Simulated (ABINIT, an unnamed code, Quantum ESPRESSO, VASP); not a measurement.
## One structure in several programs: InF3 (R-3c, 8 atoms in the cell)

Self-consistent single point.

```yaml
crystal:
  lattice:
    - [2.60214, 1.50235, 4.90751]
    - [-2.60214, 1.50235, 4.90751]
    - [0.00000, -3.00469, 4.90751]
  atoms:
    - { symbol: In, position: [0.50000, 0.50000, 0.50000] }
    - { symbol: In, position: [0.00000, 0.00000, 0.00000] }
    - { symbol: F, position: [0.39571, 0.75000, 0.10429] }
    - { symbol: F, position: [0.60429, 0.25000, 0.89571] }
    - { symbol: F, position: [0.10429, 0.39571, 0.75000] }
    - { symbol: F, position: [0.89571, 0.60429, 0.25000] }
    - { symbol: F, position: [0.75000, 0.10429, 0.39571] }
    - { symbol: F, position: [0.25000, 0.89571, 0.60429] }
```

All programs got the same cell, k-point mesh and kind of occupations (in the unnamed code's words: kpoints.mp_grid.grid = 5 5 5; scf.occupations.method = fermi_dirac; scf.occupations.width = 0.05 eV); potentials, basis and cutoffs are each program's usual ones.

| code | model | pressure (GPa) | largest force (eV/Å) | gap on the mesh (eV) | cutoff |
|---|---|---|---|---|---|
| ABINIT | LDA (PW92), PAW (JTH v2.0 LDA PAW) | -4.89 | 0.225 | 3.998 | 653 eV |
| unnamed code | LDA (PW92), PAW files made with PBE | -5.14 | 0.204 | 4.036 | default |
| VASP | LDA (PZ), VASP's LDA PAW potentials (set 64) | -13.11 | 0.189 | 4.052 | 400 eV |
| Quantum ESPRESSO | LDA (PZ), GBRV 1.5 ultrasoft (LDA) pseudopotentials | -5.92 | 0.257 | 3.998 | 40 Ry |

Gaps are read on the mesh.

The spread over the programs that give each value: largest force within 0.068 eV/Å; gap on the mesh within 0.054 eV.

The starting cell comes from a database of computed structures (which also holds hypothetical and non-ambient phases and stackings), without a prior relaxation at this level. On the unnamed code's run: In the base run, with a pressure of about -4 GPa the cell is away from its equilibrium volume at this level.

Task: Why do the programs differ, and what cannot be compared?

Result: Differences of this kind can come from the potentials, where these differ, and from what each basis and cutoff leave unconverged. The zero of total energies and Fermi levels follows the potentials and each program's conventions, so they are not compared here. The unnamed code's pressure is given at a fixed set of plane waves, as the other plane-wave codes print theirs; with its correction for the finite basis it is -4.19 GPa (the shift shows how far the cutoff is from converged). The same LDA comes in different parametrisations, which differ slightly. In the pressure, VASP lies more than 1 GPa from the median of the plane-wave programs.

VASP's run is marked for a possible Pulay error in its stress at this cutoff; no cutoff test was made.

Left out of this page: GPAW, FLEUR and SIESTA (not drawn, or without a comparable value); CP2K (unsound by tests on forces, stress, charge or solver warnings).

The unnamed code is an electronic-structure program.

Keys are those of the unnamed code.
